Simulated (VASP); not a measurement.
A run of VASP 6.6.1 is set up as follows.

Contents of INCAR:

```
SYSTEM = Cs4TlHgSe4
ALGO     = Fast           ! electronic algorithm
EDIFF    = 1E-6           ! SCF threshold, eV
ENCUT    = 520            ! plane-wave cutoff, eV
GGA      = PE             ! functional
ISIF     = 2              ! what is computed and relaxed
ISMEAR   = -1             ! smearing method
LASPH    = .True.         ! aspherical terms in the spheres
LCHARG   = .False.        ! write CHGCAR
LREAL    = .False.        ! projectors in reciprocal space
LWAVE    = .False.        ! write WAVECAR
NBANDS   = 54             ! bands
NELM     = 60             ! most SCF steps
PREC     = Accurate       ! precision mode
SIGMA    = 0.05           ! smearing width, eV
```

The input KPOINTS:

```
k-points
0
Gamma
  2 2 3
  0 0 0
```

File POSCAR:

```
Cs4TlHgSe4
1.0
    8.2656980000     -0.0804080000     -0.0841080000
   -0.1014840000     10.0548200000     -0.1802250000
   -0.0484130000     -0.0821940000      4.5278340000
Hg Tl Cs Se
1 1 4 4
Direct
    0.4926159463      0.4972112594      0.9931558536
    0.0064671345      0.9880016127     -0.0002267026
    0.4014936119      0.8319173293      0.4921125919
    0.5947672170      0.1809641247      0.5405827467
    0.8848461620      0.6734826792      0.5054310862
    0.1066629578      0.3354593953      0.5002589268
    0.2372106735      0.6008003846      0.9989912538
    0.7555997975      0.3907587948      0.0339571838
    0.7174892501      0.9074273092     -0.0018568100
    0.2800386589      0.0984361298     -0.0094749182
```

Potentials or basis: VASP PAW PBE potentials, release 64 (Hg, Tl_d, Cs_sv, Se).

Run with:

```sh
$ cat potpaw_PBE.64/Hg/POTCAR potpaw_PBE.64/Tl_d/POTCAR potpaw_PBE.64/Cs_sv/POTCAR potpaw_PBE.64/Se/POTCAR > POTCAR
$ mpirun -np 1 vasp_std > vasp.out
```

**Question.** What does it give for the band gap on the k mesh?

**Answer.** None (metal or under the smearing width).

**Question.** Predict the pressure.

**Answer.** 4.0 GPa.

**Question.** Estimate the largest force.

**Answer.** 1.239 eV/Å.

Forces in eV/Å, atoms in the order of the input:
```
Hg   0.787 -0.379  0.136
Tl   0.167 -0.354  0.076
Cs  -0.053  0.114  0.056
Cs  -0.059 -0.457 -0.373
Cs   0.048 -0.265 -0.036
Cs  -0.078  0.036 -0.015
Se  -1.178  0.366 -0.117
Se   0.586  0.469  0.068
Se  -1.055 -0.141  0.148
Se   0.835  0.612  0.057
```

Caveat: the k mesh is coarse (spacing up to 0.46 Å⁻¹), so the values aren't converged. Spin-orbit coupling is left out, which matters for the levels of Cs, Hg, Tl.

The PBE single point behind this (10 atoms in its input) took 2.9 min of wall time on one MPI rank of AMD EPYC 9R45 (Zen 5). The host was shared with other jobs.
